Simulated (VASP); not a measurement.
# CuNi2As2O8 (P-1) in VASP: single point with PBEsol

Aim: the single point of CuNi2As2O8 with PBEsol.

Everything below comes from runs of VASP 6.6.1. Logs are shortened: lines on timing, memory, paths and dates and some standing lists are left out, and cuts for length are marked.

## Step 1: The structure

The typed cell holds 13 atoms: a = 4.893 Å, b = 5.477 Å, c = 6.684 Å, α = 72.72°, β = 86.58°, γ = 69.06°.

The cell was built by a generator and needn't be a form met in nature.

## Step 2: Single point, PBEsol

File INCAR:

```
PREC = Accurate
ENCUT = 520
EDIFF = 1E-7
ISMEAR = -1
SIGMA = 0.1
LREAL = F
LASPH = T
NELM = 100
ALGO = Fast
ISIF = 2
LWAVE = F
LCHARG = F
GGA = PS
NBANDS = 56
```

File KPOINTS:

```
Automatic mesh
0
Gamma
  4 4 3
  0 0.5 0.5
```

File POSCAR:

```
CuNi2As2O8
1.0
    4.8932472800      0.0000000000      0.0000000000
    1.9569945800      5.1152129200      0.0000000000
    0.3988707800      1.9737340700      6.3737754800
Cu Ni As O
1 2 2 8
Direct
    0.5000000000      0.0000000000      0.5000000000
    0.2118400000      0.7381700000      0.1917100000
    0.7881600000      0.2618300000      0.8082900000
    0.8665000000      0.3392000000      0.2814600000
    0.1335000000      0.6608000000      0.7185400000
    0.1796000000      0.3337000000      0.3316000000
    0.8204000000      0.6663000000      0.6684000000
    0.7335000000      0.2257000000      0.4930000000
    0.2665000000      0.7743000000      0.5070000000
    0.8902000000      0.1502000000      0.1410000000
    0.1098000000      0.8498000000      0.8590000000
    0.6756000000      0.6372000000      0.1722000000
    0.3244000000      0.3628000000      0.8278000000
```

Potentials or basis: VASP PAW PBE potentials, release 64 (Cu, Ni, As, O).

Run with:

```
$ cat potpaw_PBE.64/Cu/POTCAR potpaw_PBE.64/Ni/POTCAR potpaw_PBE.64/As/POTCAR potpaw_PBE.64/O/POTCAR > POTCAR
$ mpirun -np 1 vasp_std > vasp.out
```

OUTCAR:

```text
PREC = Accurate
   ENCUT = 520
   EDIFF = 1E-7
   ISMEAR = -1
   LREAL = F
   LASPH = T
   NELM = 100
   ISIF = 2
   GGA = PS

 ion  position               nearest neighbor table
   1  0.500  0.000  0.500-   8 1.95   9 1.95   6 2.00   7 2.00
   2  0.212  0.738  0.192-  12 2.14  11 2.16  10 2.18   6 2.19   9 2.21
   3  0.788  0.262  0.808-  13 2.14  10 2.16  11 2.18   7 2.19   8 2.21
   4  0.867  0.339  0.281-  12 1.53  10 1.56   8 1.57   6 1.58
   5  0.133  0.661  0.719-  13 1.53  11 1.56   9 1.57   7 1.58
   6  0.180  0.334  0.332-   4 1.58   1 2.00   2 2.19
   7  0.820  0.666  0.668-   5 1.58   1 2.00   3 2.19
   8  0.733  0.226  0.493-   4 1.57   1 1.95   3 2.21
   9  0.267  0.774  0.507-   5 1.57   1 1.95   2 2.21
  10  0.890  0.150  0.141-   4 1.56   3 2.16   2 2.18
  11  0.110  0.850  0.859-   5 1.56   2 2.16   3 2.18
  12  0.676  0.637  0.172-   4 1.53   2 2.14
  13  0.324  0.363  0.828-   5 1.53   3 2.14

  LATTYP: Found a triclinic cell.
 ALAT       =     5.4767902099
 B/A-ratio  =     2.8187052458
 C/A-ratio  =     1.0769171120
 COS(alpha) =     0.0066823750
 COS(beta)  =     0.6321259966
 COS(gamma) =     0.7099423775

  Lattice vectors:

 A1 = (  -1.9569945800,  -5.1152129200,   0.0000000000)
 A2 = ( -12.1423599200,  -7.0889469900,  -6.3737754800)
 A3 = (   2.9362527000,  -5.1152129200,   0.0000000000)

Analysis of symmetry for initial positions (statically):
=====================================================================
 Subroutine PRICEL returns:
 Original cell was already a primitive cell.

 Routine SETGRP: Setting up the symmetry group for a
 triclinic supercell.

 Subroutine GETGRP returns: Found  2 space group operations
 (whereof  2 operations were pure point group operations)
 out of a pool of  2 trial point group operations.

The static configuration has the point symmetry S_2 .

Analysis of symmetry for dynamics (positions and initial velocities):
=====================================================================
 Subroutine PRICEL returns:
 Original cell was already a primitive cell.

 Routine SETGRP: Setting up the symmetry group for a
 triclinic supercell.

 Subroutine GETGRP returns: Found  2 space group operations
 (whereof  2 operations were pure point group operations)
 out of a pool of  2 trial point group operations.

The dynamic configuration has the point symmetry S_2 .

 Subroutine INISYM returns: Found  2 space group operations
 (whereof  2 operations are pure point group operations),
 and found     1 'primitive' translations

----------------------------------------------------------------------------------------

                                     Primitive cell

  volume of cell :     159.5356

  direct lattice vectors                    reciprocal lattice vectors
     4.893247280  0.000000000  0.000000000     0.204363267 -0.078185955  0.011422390
     1.956994580  5.115212920  0.000000000     0.000000000  0.195495284 -0.060538013
     0.398870780  1.973734070  6.373775480     0.000000000  0.000000000  0.156892881

  length of vectors
     4.893247280  5.476790210  6.684290385     0.219106959  0.204653993  0.156892881

  position of ions in fractional coordinates (direct lattice)
     0.500000000  0.000000000  0.500000000
     0.211840000  0.738170000  0.191710000
     0.788160000  0.261830000  0.808290000
     0.866500000  0.339200000  0.281460000
     0.133500000  0.660800000  0.718540000
     0.179600000  0.333700000  0.331600000
     0.820400000  0.666300000  0.668400000
     0.733500000  0.225700000  0.493000000
     0.266500000  0.774300000  0.507000000
     0.890200000  0.150200000  0.141000000
     0.109800000  0.849800000  0.859000000
     0.675600000  0.637200000  0.172200000
     0.324400000  0.362800000  0.827800000

  ion indices of the primitive-cell ions
   primitive index   ion index
                 1           1
                 2           2
                 3           3
                 4           4
                 5           5
                 6           6
                 7           7
                 8           8
                 9           9
                10          10
                11          11
                12          12
                13          13

----------------------------------------------------------------------------------------

 KPOINTS: Automatic mesh

Automatic generation of k-mesh.
 Grid dimensions read from file:
 generate k-points for:    4    4    3

 Generating k-lattice:

  Cartesian coordinates                     Fractional coordinates (reciprocal lattice)
     0.051090817 -0.019546489  0.002855597     0.250000000  0.000000000  0.000000000
     0.000000000  0.048873821 -0.015134503     0.000000000  0.250000000  0.000000000
     0.000000000  0.000000000  0.052297627     0.000000000  0.000000000  0.333333333

  Length of vectors
     0.054776740  0.051163498  0.052297627

  Shift w.r.t. Gamma in fractional coordinates (k-lattice)
     0.000000000  0.500000000  0.500000000

 Subroutine IBZKPT returns following result:
 ===========================================

 Found     24 irreducible k-points:

 Following reciprocal coordinates:
            Coordinates               Weight
  0.000000  0.125000  0.166667      2.000000
  0.250000  0.125000  0.166667      2.000000
  0.500000  0.125000  0.166667      2.000000
 -0.250000  0.125000  0.166667      2.000000
  0.000000  0.375000  0.166667      2.000000
  0.250000  0.375000  0.166667      2.000000
[... 16 lines left out ...]
  0.500000  0.375000  0.500000      2.000000
 -0.250000  0.375000  0.500000      2.000000
   k-points           NKPTS =     24   k-points in BZ     NKDIM =     24   number of bands    NBANDS=     56
   number of dos      NEDOS =    301   number of ions     NIONS =     13
   total plane-waves  NPLWV =  75600
   dimension x,y,z NGX =    36 NGY =   42 NGZ =   50
   dimension x,y,z NGXF=    72 NGYF=   84 NGZF=  100
   ions per type =               1   2   2   8
   NGX,Y,Z   is equivalent  to a cutoff of  12.23, 12.75, 12.44 a.u.
   NGXF,Y,Z  is equivalent  to a cutoff of  24.46, 25.50, 24.87 a.u.
 SYSTEM =  unknown system
   PREC   = accura    normal or accurate (medium, high low for compatibility)
   ISTART =      0    job   : 0-new  1-cont  2-samecut
   ICHARG =      2    charge: 1-file 2-atom 10-const
   ISPIN  =      1    spin polarized calculation?
   LNONCOLLINEAR =      F non collinear calculations
   LSORBIT =      F    spin-orbit coupling
   LASPH  =      T    aspherical Exc in radial PAW
   ENCUT  =  520.0 eV  38.22 Ry    6.18 a.u.   9.10 10.18 12.43*2*pi/ulx,y,z
   NELM   =    100;   NELMIN=  2; NELMDL= -5     # of ELM steps
   EDIFF  = 0.1E-06   stopping-criterion for ELM
   LREAL  =      F    real-space projection
   EDIFFG = 0.1E-05   stopping-criterion for IOM
   NSW    =      0    number of steps for IOM
   IBRION =     -1    ionic relax: 0-MD 1-quasi-New 2-CG
   NFREE  =      0    steps in history (QN), initial steepest desc. (CG)
   ISIF   =      2    stress and relaxation
   ISYM   =      2    0-nonsym 1-usesym 2-fastsym
   POTIM  = 0.5000    time-step for ionic-motion
   TEBEG  =    0.0;   TEEND  =   0.0 temperature during run
   PSTRESS=    0.0 pullay stress
   NELECT =      89.0000    total number of electrons
   NUPDOWN=      -1.0000    fix difference up-down
   EMIN   =  10.00;   EMAX   =-10.00  energy-range for DOS
   EFERMI =   0.00;   METHOD = LEGACY
   ISMEAR =    -1;   SIGMA  =   0.10  broadening in eV -4-tet -1-fermi 0-gaus
   EFERMI_NEDOS =   21; number of points for ismear=-14 and -15
   IALGO  =     68    algorithm
   IMIX   =      4    mixing-type and parameters
     AMIX     =   0.40;   BMIX     =  1.00
     AMIX_MAG =   1.60;   BMIX_MAG =  1.00
  volume/ion in A,a.u.               =      12.27        82.82
  Fermi-wavevector in a.u.,A,eV,Ry     =   1.347676  2.546739 24.711332  1.816232
  Thomas-Fermi vector in A             =   2.475408
   LORBIT       =      0    0 simple, 1 ext, 2 COOP (PROOUT), +10 PAW based schemes
   GGA     = PS    functional components
   LHFCALC =     F    Hartree Fock is set to
   AEXX    =    0.0000 exact exchange contribution
   IVDW    =     0    specifies the selected vdW correction
   LEPSILON=     F    determine dielectric tensor
   LRPA    =     F    only Hartree local field effects (RPA)
 non-spin polarized calculation
 RMM-DIIS sequential band-by-band and
  energy-cutoff  :      520.00
  volume of cell :      159.54
 maximum number of plane-waves:      4307
   NGX = 19   NGY = 21   NGZ = 25

 number of electron      89.0000004 magnetization

 Free energy of the ion-electron system (eV)
  ---------------------------------------------------
  ext. energy  EPLUGINS =         0.00000000
  ---------------------------------------------------
  free energy    TOTEN  =       -73.23856146 eV

  energy without entropy =      -72.75909590  energy(sigma->0) =      -72.99882868

 E-fermi :   2.8487     XC(G=0): -10.3885

 val. band max:        2.8450248215   @ k =  -0.2500  -0.3750   0.1667
 cond. band min:       2.8525423400   @ k =   0.2500  -0.1250   0.1667
 fundamental gap:      0.0075175185
 Fermi energy:         2.8486735120

 k-point     1 :       0.0000    0.1250    0.1667
  band No.  band energies     occupation
      1     -19.3791      2.00000
      2     -19.0336      2.00000
      3     -16.1771      2.00000
      4     -16.1399      2.00000
      5     -16.0673      2.00000
      6     -15.9967      2.00000
[... 1405 lines left out ...]
     55      11.8715      0.00000
     56      12.1675      0.00000

------------------------ aborting loop because EDIFF is reached ----------------------------------------

  FORCE on cell =-STRESS in cart. coord.  units (eV):
  Direction    XX          YY          ZZ          XY          YZ          ZX
  --------------------------------------------------------------------------------------
  -------------------------------------------------------------------------------------
  Total       24.8287239     30.1426715     24.0341930      1.3080336     -1.9053189     -1.5164085
  in kB      249.3488334    302.7155167    241.3695526     13.1362634    -19.1346543    -15.2289220
  external PRESSURE =     264.4779676 kB  Pullay stress =       0.0000000 kB

 VOLUME and BASIS-vectors are now :
 -----------------------------------------------------------------------------
  energy-cutoff  :      520.00
  volume of cell :      159.54
      direct lattice vectors                 reciprocal lattice vectors
     4.893247280  0.000000000  0.000000000     0.204363267 -0.078185955  0.011422390
     1.956994580  5.115212920  0.000000000     0.000000000  0.195495284 -0.060538013
     0.398870780  1.973734070  6.373775480     0.000000000  0.000000000  0.156892881

 POSITION                                       TOTAL-FORCE (eV/Angst)
 -----------------------------------------------------------------------------------
      2.64606      0.98687      3.18689         0.000000      0.000000      0.000000
      2.55765      4.15428      1.22192         0.218756      0.426008     -0.024503
      4.69146      2.93467      5.15186        -0.218756     -0.426008      0.024503
      5.01608      2.29061      1.79396         0.595799     -0.810211      0.377430
      2.23304      4.79834      4.57981        -0.595799      0.810211     -0.377430
      1.66414      2.36144      2.11354         8.476483      0.826801      1.562793
      5.58497      4.72751      4.26023        -8.476483     -0.826801     -1.562793
      4.22753      2.12755      3.14227        -4.313535     -1.045000      8.177211
      3.02158      4.96139      3.23150         4.313535      1.045000     -8.177211
      4.70615      1.04660      0.89870        -1.651819     -7.742875     -5.860980
      2.54296      6.04235      5.47507         1.651819      7.742875      5.860980
      4.62156      3.59929      1.09756        -3.451571      8.538325     -4.397450
      2.62755      3.48966      5.27621         3.451571     -8.538325      4.397450
 -----------------------------------------------------------------------------------
    total drift:                                0.000000      0.000000      0.000000

  FREE ENERGIE OF THE ION-ELECTRON SYSTEM (eV)
  ---------------------------------------------------
  free  energy   TOTEN  =       -73.2385614609 eV

  energy  without entropy=      -72.7590958962  energy(sigma->0) =      -72.99882868
```

Run time: 4.4 min. Hardware: 1 thread of Intel Xeon Platinum 8375C at 2.90GHz (Ice Lake), shared host; peak memory 0.37 GiB.

What came out:

```yaml
Free_energy: -73.2386 eV
Pressure: 26.4 GPa
Largest_force: 10.206 eV/Å
Band_gap_on_the_k_mesh: none (metal or under the smearing width)
```

Forces on the atoms (eV/Å):
```
Cu   0.000  0.000  0.000
Ni   0.219  0.426 -0.025
Ni  -0.219 -0.426  0.025
As   0.596 -0.810  0.377
As  -0.596  0.810 -0.377
O    8.476  0.827  1.563
O   -8.476 -0.827 -1.563
O   -4.314 -1.045  8.177
O    4.314  1.045 -8.177
O   -1.652 -7.743 -5.861
O    1.652  7.743  5.861
O   -3.452  8.538 -4.397
O    3.452 -8.538  4.397
```

Caveat: so large a pressure means that the cell lies far from this level's equilibrium, or that cutoff or potentials fall short; the potentials were made for another functional, which shifts forces and pressure; an odd number of electrons without spin polarisation forces a metal; a magnetic or distorted state may lie lower; the run has no spin polarisation; semilocal functionals often make such compounds metallic where correlation or magnetic order opens a gap, which also shifts bond lengths.
